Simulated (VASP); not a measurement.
OSZICAR of a VASP run on SrCl2 (fluorite):

File OSZICAR:
```
       N       E                     dE             d eps       ncg     rms          rms(c)
DAV:   1     0.149599474736E+03    0.14960E+03   -0.12207E+04   512   0.137E+03
DAV:   2    -0.442070735486E+01   -0.15402E+03   -0.15230E+03   704   0.264E+02
DAV:   3    -0.110855059971E+02   -0.66648E+01   -0.66605E+01   752   0.589E+01
DAV:   4    -0.112396546779E+02   -0.15415E+00   -0.15412E+00   792   0.739E+00
DAV:   5    -0.112420887315E+02   -0.24341E-02   -0.24340E-02   776   0.768E-01    0.305E+01
DAV:   6    -0.109655067568E+02    0.27658E+00   -0.51496E-01   640   0.435E+00    0.187E+01
DAV:   7    -0.109502265010E+02    0.15280E-01   -0.44421E-01   584   0.444E+00    0.140E+00
DAV:   8    -0.109445971734E+02    0.56293E-02   -0.66580E-02   632   0.161E+00    0.428E-01
DAV:   9    -0.109459688645E+02   -0.13717E-02   -0.21839E-03   648   0.381E-01    0.204E-01
DAV:  10    -0.109466644718E+02   -0.69561E-03   -0.54468E-04   568   0.157E-01    0.681E-02
DAV:  11    -0.109467660953E+02   -0.10162E-03   -0.10794E-04   688   0.622E-02    0.223E-02
DAV:  12    -0.109467736989E+02   -0.76036E-05   -0.97291E-06   616   0.200E-02    0.388E-03
DAV:  13    -0.109467738973E+02   -0.19841E-06   -0.47444E-07   600   0.533E-03
   1 F= 0.25183704E+00 E0= 0.25183704E+00  d E =0.251837E+00
```

Question: Which electronic solver shows in the log?

Answer: It is blocked Davidson (ALGO = Normal, or the opening steps of other solvers). The INCAR had ALGO = Normal.

Question: Can the final energy be trusted as converged?

Answer: Self-consistency was reached. It stopped with EDIFF = 1E-6, NELM = 100, NSW = 40 and EDIFFG = -0.02 after 1 ionic step (PBE GGA, plane waves, VASP's PBE PAW potentials (set 64)).

The compound is SrCl2 in the fluorite structure. This run relaxes it under an external pressure of 30 GPa (PSTRESS = 300), so F in the last line is the enthalpy: the electronic energy of -10.9468 eV plus the pV term.
